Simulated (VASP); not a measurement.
A convergence study with VASP on BaTiO3 (cubic perovskite): one setting is varied, all else stays as given below, so the limit is that of these other settings. Each run relaxes cell and ions from the cell shown.

```
CELL_PARAMETERS angstrom
      4.00000     0.00000     0.00000
      0.00000     4.00000     0.00000
      0.00000     0.00000     4.00000
ATOMIC_POSITIONS crystal
  Ba 0.00000 0.00000 0.00000
  Ti 0.50000 0.50000 0.50000
  O  0.50000 0.00000 0.50000
  O  0.00000 0.50000 0.50000
  O  0.50000 0.50000 0.00000
```

Method: LDA (Ceperley-Alder, Perdew-Zunger), VASP's LDA PAW potentials (set 64) (plane waves; VASP). The tightest run used: 700 eV cut-off, 9×9×9 Γ-centred mesh, Gaussian smearing of 0.050 eV, potentials Ba_sv Ti_sv O.

Gaps are read on the run's mesh, which can miss a band edge.

Task: The settings run are 2×2×2 mesh; 3×3×3 mesh; 5×5×5 mesh; 6×6×6 mesh; 7×7×7 mesh; 8×8×8 mesh; 9×9×9 mesh. From which on does the relaxed volume stay within 0.02 Å³/atom of the tightest run?

Result: From 3×3×3 mesh on: it is off by 0.018 there and by no more than 0.02 in any finer run, while 2×2×2 mesh is off by 0.182. The pass at 3×3×3 is marginal: the 9×9×9 volume lies 0.004 above that of 8×8×8, which is scatter from where the relaxations stop rather than an effect of the mesh, and against the runs from 5×5×5 to 8×8×8 the 3×3×3 mesh would just miss the limit.
| setting | relaxed volume (Å³/atom) | E (eV/atom) | gap on the mesh (eV) | irreducible k-points | difference judged (Å³/atom) |
|---|---|---|---|---|---|
| 2×2×2 mesh | 12.512 | -8.6689 | 1.312 | 4 | 0.182 |
| 3×3×3 mesh | 12.348 | -8.8142 | 1.749 | 4 | 0.018 |
| 5×5×5 mesh | 12.326 | -8.8350 | 1.827 | 10 | 0.003 |
| 6×6×6 mesh | 12.326 | -8.8356 | 1.730 | 20 | 0.003 |
| 7×7×7 mesh | 12.326 | -8.8357 | 1.797 | 20 | 0.004 |
| 8×8×8 mesh | 12.326 | -8.8357 | 1.731 | 35 | 0.004 |
| 9×9×9 mesh | 12.330 | -8.8357 | 1.771 | 35 | 0.000 |

The compound is BaTiO3 in the cubic perovskite structure, the ideal cubic form; the compound distorts at low or room temperature.
